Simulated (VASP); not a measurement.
Computed with PBE GGA, VASP's PBE PAW potentials (set 64) (plane waves; VASP 6.6.1).

The input files of a VASP run:

**INCAR**
```
! general
SYSTEM =TaC
PREC   =Accurate
ENCUT  =520
LREAL  =F
LASPH  =T

! electronic loop
EDIFF  =1E-7
NELM   =100
ALGO   =Normal
LMAXMIX=6

! smearing
ISMEAR =-5

! functional
GGA    =PE

! ions
ISIF   =2

! output
LWAVE  =F
LCHARG =T
LORBIT =11
NEDOS  =601
```

POSCAR:
```
TaC
1
    0.0000000000     2.2392880878     2.2392880878
    2.2392880878     0.0000000000     2.2392880878
    2.2392880878     2.2392880878     0.0000000000
Ta C
1 1
Direct
  0.0000000000   0.0000000000   0.0000000000
  0.5000000000   0.5000000000   0.5000000000
```

### KPOINTS
```
Automatic mesh
0
gamma
16 16 16
0 0 0
```

POTCAR, in this order: Ta_pv C (PBE.64 set). Program: vasp_std.

What VASP printed:

**OUTCAR**
```
 ion  position               nearest neighbor table
   1  0.000  0.000  0.000-   2 2.24   2 2.24   2 2.24   2 2.24   2 2.24   2 2.24
   2  0.500  0.500  0.500-   1 2.24   1 2.24   1 2.24   1 2.24   1 2.24   1 2.24
  LATTYP: Found a face centered cubic cell.
 ALAT       =     4.4785761756
 Subroutine PRICEL returns:
 Original cell was already a primitive cell.
 Subroutine GETGRP returns: Found 48 space group operations
The static configuration has the point symmetry O_h .
The dynamic configuration has the point symmetry O_h .
 Subroutine INISYM returns: Found 48 space group operations
 Subroutine IBZKPT returns following result:
 Found    145 irreducible k-points:

 Following reciprocal coordinates:
            Coordinates               Weight
  0.000000  0.000000  0.000000      1.000000
  0.062500  0.000000  0.000000      8.000000
  0.125000  0.000000  0.000000      8.000000
  0.187500  0.000000  0.000000      8.000000
  0.250000  0.000000  0.000000      8.000000
  0.312500  0.000000  0.000000      8.000000
  0.375000  0.000000  0.000000      8.000000
  0.437500  0.000000  0.000000      8.000000
  0.500000  0.000000  0.000000      4.000000
  0.062500  0.062500  0.000000      6.000000
  0.125000  0.062500  0.000000     24.000000
  0.187500  0.062500  0.000000     24.000000
  0.250000  0.062500  0.000000     24.000000
  0.312500  0.062500  0.000000     24.000000
  0.375000  0.062500  0.000000     24.000000
  0.437500  0.062500  0.000000     24.000000
  0.500000  0.062500  0.000000     24.000000
 -0.437500  0.062500  0.000000     24.000000
 -0.375000  0.062500  0.000000     24.000000
 -0.312500  0.062500  0.000000     24.000000
 -0.250000  0.062500  0.000000     24.000000
 -0.187500  0.062500  0.000000     24.000000
 -0.125000  0.062500  0.000000     24.000000
 -0.062500  0.062500  0.000000     12.000000
...
```

OSZICAR:
```
       N       E                     dE             d eps       ncg     rms          rms(c)
DAV:   1     0.783008993395E+02    0.78301E+02   -0.83193E+03  3190   0.133E+03
DAV:   2    -0.223953537714E+02   -0.10070E+03   -0.96617E+02  3615   0.318E+02
DAV:   3    -0.256375980438E+02   -0.32422E+01   -0.31820E+01  4106   0.515E+01
DAV:   4    -0.256878583551E+02   -0.50260E-01   -0.49999E-01  3740   0.582E+00
DAV:   5    -0.256887474139E+02   -0.88906E-03   -0.87280E-03  4079   0.607E-01    0.245E+01
DAV:   6    -0.222841232133E+02    0.34046E+01   -0.16447E+01  3495   0.319E+01    0.938E+00
DAV:   7    -0.222268654153E+02    0.57258E-01   -0.33916E-01  3556   0.525E+00    0.574E+00
DAV:   8    -0.222025728922E+02    0.24293E-01   -0.72145E-02  3438   0.259E+00    0.406E-01
DAV:   9    -0.222011606168E+02    0.14123E-02   -0.11790E-02  3629   0.708E-01    0.202E-01
DAV:  10    -0.222009333518E+02    0.22727E-03   -0.18381E-03  3603   0.391E-01    0.300E-02
DAV:  11    -0.222009161640E+02    0.17188E-04   -0.58786E-05  3776   0.853E-02    0.187E-02
DAV:  12    -0.222009113071E+02    0.48569E-05   -0.90827E-06  3691   0.309E-02    0.862E-03
DAV:  13    -0.222009112760E+02    0.31091E-07   -0.36904E-07  3482   0.754E-03
   1 F= -.22200911E+02 E0= -.22200911E+02  d E =0.000000E+00
```

### OUTCAR
```
------------------------ aborting loop because EDIFF is reached ----------------------------------------
  FORCE on cell =-STRESS in cart. coord.  units (eV):
  Direction    XX          YY          ZZ          XY          YZ          ZX
  --------------------------------------------------------------------------------------
  Total        0.0003038      0.0003038      0.0003038     -0.0000000     -0.0000000     -0.0000000
  in kB        0.0216737      0.0216737      0.0216737     -0.0000000     -0.0000000     -0.0000000
  external PRESSURE =       0.0216737 kB  Pullay stress =       0.0000000 kB
  volume of cell :       22.46
      direct lattice vectors                 reciprocal lattice vectors
     0.000000000  2.239288088  2.239288088    -0.223285250  0.223285250  0.223285250
     2.239288088  0.000000000  2.239288088     0.223285250 -0.223285250  0.223285250
     2.239288088  2.239288088  0.000000000     0.223285250  0.223285250 -0.223285250
  FREE ENERGIE OF THE ION-ELECTRON SYSTEM (eV)
  ---------------------------------------------------
  free  energy   TOTEN  =       -22.2009112760 eV

  energy  without entropy=      -22.2009112760  energy(sigma->0) =      -22.20091128

 total charge

# of ion       s       p       d       tot
------------------------------------------
    1        0.298   6.264   2.366   8.928
    2        0.863   1.574   0.000   2.437
--------------------------------------------------
tot          1.161   7.838   2.366  11.365
```
(Selected blocks of OUTCAR.)

For a metal the tetrahedron method with Blöchl corrections gives inexact stress and forces.

The compound is TaC in the rock salt structure. It was relaxed first. The electron count is odd and the run is not spin-polarised, which forces a metal.
